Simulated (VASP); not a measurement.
# Ba3Tl4Zn2 in VASP: further runs

The runs below take Ba3Tl4Zn2 through single point, molecular dynamics, with PBE.

All numbers are computed with VASP 6.6.1; they aren't measurements. Logs are shortened: lines on timing, memory, paths and dates and some standing lists are left out, and cuts for length are marked.

**1. The structure**

The cell holds a amorphous, 9 atoms: a = 6.656 Å, b = 7.723 Å, c = 5.987 Å, α = 95.55°, β = 88.00°, γ = 94.97°.

The cell was built by a generator and needn't be a form met in nature.

**2. Single point, PBE**

File INCAR:

```
SYSTEM = Ba3Tl4Zn2
ALGO = Normal ; EDIFF = 1E-6
ENCUT = 520 ; GGA = PE
ISIF = 2 ; ISMEAR = -1
LASPH = .TRUE. ; LCHARG = .TRUE.
LELF = .TRUE. ; LREAL = .FALSE.
LVHAR = .TRUE. ; LWAVE = .FALSE.
NBANDS = 63 ; NELM = 100
PREC = Accurate ; SIGMA = 0.1
```

File KPOINTS:

```
k-points
0
G
  2 2 3
  0 0 0
```

File POSCAR:

```
Ba3Tl4Zn2
1.0
    6.6425320000     -0.1110730000     -0.4104260000
   -0.5298480000      7.7030820000      0.1847750000
    0.5638870000     -0.6837860000      5.9208360000
Ba Zn Tl
3 2 4
Direct
    0.5053678573      0.8442913757      0.8831520024
    0.1832230506      0.4068753301      0.1569553885
    0.8369210269      0.0515418645      0.4295801305
    0.0579234731      0.9776136393      0.9157723232
    0.5013785795      0.4345036673      0.6961618916
    0.6742016694      0.3157817423      0.0723516616
    0.5953593876      0.6507235205      0.3521339780
    0.9075356986      0.5891214016      0.7834333428
    0.3342599475      0.1129930080      0.5161880333
```

Potentials or basis: VASP PAW PBE potentials, release 64 (Ba_sv, Zn, Tl_d).

Command:

```sh
$ cat potpaw_PBE.64/Ba_sv/POTCAR potpaw_PBE.64/Zn/POTCAR potpaw_PBE.64/Tl_d/POTCAR > POTCAR
$ mpirun -np 1 vasp_std > vasp.out
```

OUTCAR:

```text
SYSTEM = Ba3Tl4Zn2
   EDIFF = 1E-6
   ENCUT = 520
   GGA = PE
   ISIF = 2
   ISMEAR = -1
   LASPH = .TRUE.
   LREAL = .FALSE.
   NELM = 100
   PREC = Accurate

 ion  position               nearest neighbor table
   1  0.505  0.844  0.883-   4 3.23   5 3.25   7 3.40   7 3.44   9 3.45   8 3.46   4 3.74   6 3.79
                             3 3.82   3 4.12   2 4.27   9 4.31   8 4.32
   2  0.183  0.407  0.157-   7 3.37   6 3.41   8 3.42   5 3.43   6 3.45   9 3.50   4 3.53   3 3.88
                             1 4.27   8 4.28   9 4.40
   3  0.837  0.052  0.430-   9 3.35   7 3.36   6 3.36   4 3.38   4 3.42   9 3.43   1 3.82   2 3.88
                             1 4.12   6 4.33   8 4.39
   4  0.058  0.978  0.916-   8 3.12   9 3.17   1 3.23   3 3.38   3 3.42   2 3.53   1 3.74
   5  0.501  0.435  0.696-   9 2.77   7 2.80   6 2.83   8 2.90   1 3.25   2 3.43
   6  0.674  0.316  0.072-   5 2.83   7 3.02   8 3.13   3 3.36   2 3.41   2 3.45   1 3.79   9 3.80
                             3 4.33
   7  0.595  0.651  0.352-   5 2.80   6 3.02   3 3.36   2 3.37   1 3.40   1 3.44   8 3.46   8 3.94
                             9 4.12
   8  0.908  0.589  0.783-   5 2.90   4 3.12   6 3.13   2 3.42   1 3.46   7 3.46   7 3.94   2 4.28
                             1 4.32   3 4.39
   9  0.334  0.113  0.516-   5 2.77   4 3.17   3 3.35   3 3.43   1 3.45   2 3.50   6 3.80   7 4.12
                             1 4.31   2 4.40

  LATTYP: Found a triclinic cell.
 ALAT       =     5.9868047222
 B/A-ratio  =     1.4691664691
 C/A-ratio  =     1.2900861033
 COS(alpha) =     0.0003096936
 COS(beta)  =     0.0967150443
 COS(gamma) =     0.6542322051

  Lattice vectors:

 A1 = (   0.5638870000,  -0.6837860000,   5.9208360000)
 A2 = (  -6.0786450000,  -0.5727130000,   6.3312620000)
 A3 = (   0.5298480000,  -7.7030820000,  -0.1847750000)

Analysis of symmetry for initial positions (statically):
=====================================================================
 Subroutine PRICEL returns:
 Original cell was already a primitive cell.

 Routine SETGRP: Setting up the symmetry group for a
 triclinic supercell.

 Subroutine GETGRP returns: Found  1 space group operations
 (whereof  1 operations were pure point group operations)
 out of a pool of  2 trial point group operations.

The static configuration has the point symmetry C_1 .

Analysis of symmetry for dynamics (positions and initial velocities):
=====================================================================
 Subroutine PRICEL returns:
 Original cell was already a primitive cell.

[... 112 lines left out ...]
   POTIM  = 0.5000    time-step for ionic-motion
   TEBEG  =    0.0;   TEEND  =   0.0 temperature during run
   PSTRESS=    0.0 pullay stress
   NELECT =     106.0000    total number of electrons
   NUPDOWN=      -1.0000    fix difference up-down
   EMIN   =  10.00;   EMAX   =-10.00  energy-range for DOS
   EFERMI =   0.00;   METHOD = LEGACY
   ISMEAR =    -1;   SIGMA  =   0.10  broadening in eV -4-tet -1-fermi 0-gaus
   EFERMI_NEDOS =   21; number of points for ismear=-14 and -15
   IALGO  =     38    algorithm
   IMIX   =      4    mixing-type and parameters
     AMIX     =   0.40;   BMIX     =  1.00
     AMIX_MAG =   1.60;   BMIX_MAG =  1.00
  volume/ion in A,a.u.               =      33.90       228.75
  Fermi-wavevector in a.u.,A,eV,Ry     =   1.150915  2.174915 18.022363  1.324606
  Thomas-Fermi vector in A             =   2.287576
   LORBIT       =      0    0 simple, 1 ext, 2 COOP (PROOUT), +10 PAW based schemes
   GGA     = PE    functional components
   LHFCALC =     F    Hartree Fock is set to
   AEXX    =    0.0000 exact exchange contribution
   IVDW    =     0    specifies the selected vdW correction
   LEPSILON=     F    determine dielectric tensor
   LRPA    =     F    only Hartree local field effects (RPA)
 non-spin polarized calculation
  energy-cutoff  :      520.00
  volume of cell :      305.07
 maximum number of plane-waves:      8233
 NGX is ok and might be reduce to    50
   NGX = 25   NGY = 29   NGZ = 23

 number of electron     106.0000011 magnetization

 Free energy of the ion-electron system (eV)
  ---------------------------------------------------
  ext. energy  EPLUGINS =         0.00000000
  ---------------------------------------------------
  free energy    TOTEN  =       -17.60279709 eV

  energy without entropy =      -17.38565695  energy(sigma->0) =      -17.49422702

 E-fermi :   3.7320     XC(G=0):  -9.0735

 val. band max:        3.7258608622   @ k =   0.5000   0.0000   0.3333
 cond. band min:       3.7699067451   @ k =   0.0000   0.0000   0.0000
 fundamental gap:      0.0440458829
 Fermi energy:         3.7320436529

 k-point     1 :       0.0000    0.0000    0.0000
  band No.  band energies     occupation
      1     -24.6386      2.00000
      2     -24.5822      2.00000
      3     -24.5617      2.00000
      4     -10.2886      2.00000
      5     -10.1440      2.00000
      6     -10.0228      2.00000
[... 517 lines left out ...]
     62       6.2024      0.00000
     63       6.4891      0.00000

------------------------ aborting loop because EDIFF is reached ----------------------------------------

  FORCE on cell =-STRESS in cart. coord.  units (eV):
  Direction    XX          YY          ZZ          XY          YZ          ZX
  --------------------------------------------------------------------------------------
  -------------------------------------------------------------------------------------
  Total        8.5155019      5.2447186      2.3301512      0.9139427     -2.9089926      0.5080314
  in kB       44.7219468     27.5443572     12.2375520      4.7998696    -15.2775272      2.6680931
  external PRESSURE =      28.1679520 kB  Pullay stress =       0.0000000 kB

 VOLUME and BASIS-vectors are now :
 -----------------------------------------------------------------------------
  energy-cutoff  :      520.00
  volume of cell :      305.07
      direct lattice vectors                 reciprocal lattice vectors
     6.642532000 -0.111073000 -0.410426000     0.149916299  0.010624875 -0.013050642
    -0.529848000  7.703082000  0.184775000     0.003075646  0.129677513  0.014683290
     0.563887000 -0.683786000  5.920836000     0.010296054 -0.003310417  0.167532182

 POSITION                                       TOTAL-FORCE (eV/Angst)
 -----------------------------------------------------------------------------------
      3.40757      5.84363      5.17759        -0.402260      0.416648      0.552270
      1.08999      3.00652      0.92929        -0.349761     -0.028092      0.175671
      5.77420      0.01033      2.20950         0.418459      0.243728      0.393307
      0.38316      6.89801      5.57900        -0.272260      0.102921     -0.037406
      3.49276      2.81530      3.99637        -0.241180     -0.291533     -0.212223
      4.35189      2.30813      0.21002         0.026892     -0.608138     -0.447955
      3.80847      4.70566      1.96081         0.435330     -0.010196      0.148651
      6.15796      3.90155      4.37496         0.560228      0.446436     -0.497100
      2.45153      0.48031      2.93995        -0.175449     -0.271775     -0.075216
 -----------------------------------------------------------------------------------
    total drift:                                0.000104      0.000369      0.000795

  FREE ENERGIE OF THE ION-ELECTRON SYSTEM (eV)
  ---------------------------------------------------
  free  energy   TOTEN  =       -17.6027970887 eV

  energy  without entropy=      -17.3856569457  energy(sigma->0) =      -17.49422702
```

stdout:

```text
POSCAR found type information on POSCAR BaZnTl
 POSCAR found :  3 types and       9 ions
 scaLAPACK will be used
 LDA part: xc-table for (Slater+PW92), standard interpolation
 POSCAR, INCAR and KPOINTS ok, starting setup
 FFT: planning ... GRIDC
 FFT: planning ... GRID_SOFT
 FFT: planning ... GRID
 WAVECAR not read
 entering main loop
```

It took 87 s on 1 thread of Intel Xeon 6975P-C (Granite Rapids), shared host; peak memory 0.43 GiB.

Results:

| Property | Result |
| --- | --- |
| Free energy | -17.6028 eV |
| Pressure | 2.8 GPa |
| Largest force | 0.872 eV/Å |
| Band gap on the k mesh | none (metal or under the smearing width) |

Forces in eV/Å, atoms in the order of the input:
```
Ba  -0.402  0.417  0.552
Ba  -0.350 -0.028  0.176
Ba   0.418  0.244  0.393
Zn  -0.272  0.103 -0.037
Zn  -0.241 -0.292 -0.212
Tl   0.027 -0.608 -0.448
Tl   0.435 -0.010  0.149
Tl   0.560  0.446 -0.497
Tl  -0.175 -0.272 -0.075
```

Stress tensor (GPa, compression positive):
```
 4.47  0.48  0.27
 0.48  2.75 -1.53
 0.27 -1.53  1.22
```

Levels at points of the mesh, in eV from the Fermi level:
```
           k point  band 49  band 50  band 51  band 52  band 53  band 54  band 55  band 56  band 57  band 58
(0.00, 0.00, 0.00)    -1.41    -0.96    -0.93    -0.51    -0.14     0.04     0.28     0.74     0.81     1.50
(0.50, 0.00, 0.00)    -1.76    -1.43    -1.01    -0.80    -0.26     0.38     0.56     0.76     0.89     1.05
(0.00, 0.50, 0.00)    -1.49    -1.16    -1.12    -0.09     0.16     0.34     0.58     0.90     1.05     1.24
(0.50, 0.50, 0.00)    -1.43    -1.02    -0.75    -0.65    -0.41    -0.15    -0.02     0.36     0.92     1.38
```

Caveat: the k mesh is coarse (spacing up to 0.47 Å⁻¹), so the values aren't converged. The run has no spin-orbit coupling, so splittings on Ba, Tl are missing.

**3. Single point, PBE**

File INCAR:

```
SYSTEM = Ba3Tl4Zn2
PREC     = Accurate       ! precision mode
ENCUT    = 520            ! plane-wave cutoff, eV
EDIFF    = 1E-6           ! SCF threshold, eV
ISMEAR   = -1             ! smearing method
SIGMA    = 0.1            ! smearing width, eV
LREAL    = .False.        ! projectors in reciprocal space
LASPH    = .True.         ! aspherical terms in the spheres
NELM     = 100            ! most SCF steps
ALGO     = Normal         ! electronic algorithm
ISIF     = 2              ! what is computed and relaxed
LWAVE    = .False.        ! write WAVECAR
LCHARG   = .False.        ! write CHGCAR
GGA      = PE             ! functional
NBANDS   = 63             ! bands
```

File KPOINTS:

```
Automatic mesh
0
Gamma
  2 2 3
  0 0 0
```

File POSCAR:

```
Ba3Tl4Zn2
1.0
    6.6425320000     -0.1110730000     -0.4104260000
   -0.5298480000      7.7030820000      0.1847750000
    0.5638870000     -0.6837860000      5.9208360000
Ba Zn Tl
3 2 4
Direct
    0.5062279580      0.8421185345      0.8821295952
    0.1859409144      0.4078553488      0.1517553456
    0.8380763334      0.0490039875      0.4307065093
    0.0676958111      0.9799661459      0.9115913490
    0.4968442316      0.4356501516      0.6963711770
    0.6763431054      0.3103063097      0.0732619426
    0.5927507848      0.6512853807      0.3542805572
    0.9073239027      0.5882947125      0.7831049812
    0.3328553606      0.1182442202      0.5149384172
```

Potentials or basis: VASP PAW PBE potentials, release 64 (Ba_sv, Zn, Tl_d).

Command:

```sh
$ cat potpaw_PBE.64/Ba_sv/POTCAR potpaw_PBE.64/Zn/POTCAR potpaw_PBE.64/Tl_d/POTCAR > POTCAR
$ mpirun -np 1 vasp_std > vasp.out
```

Wall time 84 s (1 thread of Intel Xeon 6975P-C (Granite Rapids), shared host); peak memory 0.43 GiB.

It converged, with:

```yaml
Free_energy: -17.5626 eV
Pressure: 2.9 GPa
Largest_force: 0.827 eV/Å
Band_gap_on_the_k_mesh: none (metal or under the smearing width)
```

Forces on the atoms (eV/Å):
```
Ba  -0.356  0.485  0.567
Ba  -0.393 -0.062  0.220
Ba   0.401  0.259  0.350
Zn  -0.379  0.105  0.038
Zn  -0.111 -0.297 -0.171
Tl  -0.032 -0.421 -0.480
Tl   0.466 -0.106  0.042
Tl   0.486  0.416 -0.490
Tl  -0.081 -0.379 -0.075
```

Stress tensor (GPa, compression positive):
```
 4.52  0.55  0.31
 0.55  2.85 -1.49
 0.31 -1.49  1.24
```

Levels at points of the mesh, in eV from the Fermi level:
```
           k point  band 50  band 51  band 52  band 53  band 54  band 55  band 56  band 57
(0.00, 0.00, 0.00)    -0.99    -0.91    -0.53    -0.14     0.06     0.26     0.75     0.77
(0.50, 0.00, 0.00)    -1.40    -0.99    -0.79    -0.27     0.35     0.56     0.76     0.89
(0.00, 0.50, 0.00)    -1.13    -1.12    -0.09     0.15     0.32     0.59     0.89     1.02
(0.50, 0.50, 0.00)    -1.03    -0.74    -0.65    -0.39    -0.15    -0.01     0.39     0.92
```

Caveat: the k mesh is coarse (spacing up to 0.47 Å⁻¹), so the values aren't converged.

(Continued in part 2 of 2.)
